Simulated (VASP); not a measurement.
OSZICAR of a VASP run on BSi₂₁₅:

**OSZICAR**
```
       N       E                     dE             d eps       ncg     rms          rms(c)
DAV:   1    -0.116921457093E+04   -0.11692E+04   -0.26061E-05  2868   0.677E-03    0.417E-03
RMM:   2    -0.116921456837E+04    0.25625E-05   -0.90483E-06  2025   0.275E-03    0.134E-03
RMM:   3    -0.116921456848E+04   -0.11086E-06   -0.47358E-06  1944   0.150E-03    0.102E-03
RMM:   4    -0.116921456847E+04    0.13679E-07   -0.33776E-07  1553   0.674E-04
   1 F= -.11692146E+04 E0= -.11691953E+04  d E =-.385612E-01  mag=     1.0000
```

### Question
Which electronic solver shows in the log?

### Answer
It is blocked Davidson (ALGO = Normal, or the opening steps of other solvers) and then RMM-DIIS (ALGO = Fast or VeryFast). The INCAR had ALGO = Fast.

### Question
How was spin treated?

### Answer
Collinear spin (ISPIN = 2): the summary line carries one mag value, 1.00 μB in the cell.

### Question
Can the final energy be trusted as converged?

### Answer
Self-consistency was reached. It stopped with EDIFF = 1E-6, NELM = 100 (PBE GGA, plane waves, VASP's PBE PAW potentials (set 64)).   The supercell is sampled at Γ alone, which is coarse: total energies, pressure and levels can be off, energies of defects by several tenths of an eV.

The cell is a supercell with a defect, built from Si (diamond): B_Si. The total moment is imposed (NUPDOWN), so this need not be the lowest spin state.
